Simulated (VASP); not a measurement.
Level of theory: PBE GGA, VASP's PBE PAW potentials (set 64) (plane waves; VASP 6.6.1).

VASP ran on this input.

### KPOINTS
```
Regular mesh
0
G
6 6 6
```

### INCAR
```
SYSTEM  =  K2S
PREC  =  Accurate; ENCUT  =  500; LREAL  =  F
LASPH  =  T
EDIFF  =  1E-6; NELM  =  100; ALGO  =  Normal
ISMEAR  =  0; SIGMA  =  0.05
GGA  =  PE
IBRION  =  2; NSW  =  40; ISIF  =  3
EDIFFG  =  -0.02; PSTRESS  =  100
LWAVE  =  F; LCHARG  =  F
```

**POSCAR**
```
K2S
1
    0.0000000000     3.5152177110     3.5152177110
    3.5152177110     0.0000000000     3.5152177110
    3.5152177110     3.5152177110     0.0000000000
K S
2 1
Direct
  0.2500000000   0.2500000000   0.2500000000
  0.7500000000   0.7500000000   0.7500000000
  0.0000000000   0.0000000000   0.0000000000
```

POTCAR, in this order: K_sv S (PBE.64 set). Program: vasp_std.

Problem. What will the output report for the number of irreducible k-points (NKPTS), largest plane-wave count, number of space-group operations, FFT grid (NGX, NGY, NGZ)?

Solution. 
```
Property                                       Value
--------------------------------------  ------------
number of irreducible k-points (NKPTS)            16
largest plane-wave count                        2229
number of space-group operations                  48
FFT grid (NGX, NGY, NGZ)                36 × 36 × 36
```

The compound is K2S in the antifluorite structure. This run relaxes it under an external pressure of 10 GPa. Symmetry was kept, so distortions that lower it aren't found.
